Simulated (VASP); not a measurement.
A convergence study with VASP on PbTe (rock salt): one setting is varied, all else stays as given below, so the limit is that of these other settings. The cell's lengths are 1 % over those of the tabulated start and one atom is moved, so it is off equilibrium.

```
PbTe
1.0
    0.00000     3.26230     3.26230
    3.26230     0.00000     3.26230
    3.26230     3.26230     0.00000
Te Pb
1 1
Direct
  0.50000   0.50000   0.50000
  0.99071   0.00929   0.00929
```

Method: PBE GGA, VASP's PBE PAW potentials (set 64) (plane waves; VASP 6.6.1). The tightest run used: 1000 eV cut-off, 8×8×8 Γ-centred mesh, Gaussian smearing of 0.050 eV, potentials Te Pb_d.

Gaps are read on the run's mesh, which can miss a band edge.

**Question.** The settings run are ENCUT = 150; ENCUT = 200; ENCUT = 250; ENCUT = 300; ENCUT = 350; ENCUT = 400; ENCUT = 450; ENCUT = 500; ENCUT = 550; ENCUT = 600; ENCUT = 650; ENCUT = 700; ENCUT = 750; ENCUT = 800; ENCUT = 850; ENCUT = 1000. From which on does the stress (every component) stay within 0.1 GPa of the tightest run?

**Answer.** From ENCUT = 400 on: it is off by 0.04 there and by no more than 0.1 in any finer run, while ENCUT = 350 is off by 0.26.
```
setting       E (eV/atom)  pressure (GPa)  gap on the mesh (eV)  plane waves  difference judged (GPa)
------------  -----------  --------------  --------------------  -----------  -----------------------
ENCUT = 150       -0.9895         -138.91                 0.914          303                   139.79
ENCUT = 200       -3.6979           -9.10                 0.822          459                     9.97
ENCUT = 250       -3.7580            0.80                 0.812          636                     0.07
ENCUT = 300       -3.7584            0.56                 0.813          869                     0.30
ENCUT = 350       -3.7584            0.61                 0.813         1056                     0.26
ENCUT = 400       -3.7593            0.82                 0.812         1283                     0.04
ENCUT = 450       -3.7595            0.87                 0.812         1540                     0.00
ENCUT = 500       -3.7594            0.84                 0.812         1807                     0.03
ENCUT = 550       -3.7593            0.84                 0.813         2085                     0.03
ENCUT = 600       -3.7594            0.86                 0.813         2337                     0.01
ENCUT = 650       -3.7594            0.87                 0.813         2655                     0.00
ENCUT = 700       -3.7594            0.87                 0.813         2954                     0.00
ENCUT = 750       -3.7593            0.86                 0.813         3287                     0.00
ENCUT = 800       -3.7594            0.86                 0.813         3593                     0.00
ENCUT = 850       -3.7593            0.87                 0.813         3940                     0.00
ENCUT = 1000      -3.7593            0.87                 0.813         5029                     0.00
```

Left out are rungs that failed or repeat a setting and relaxations that didn't move; long series are thinned to 24 rows.

The compound is PbTe in the rock salt structure. The cell was not relaxed at this level, it is distorted from the ideal structure.
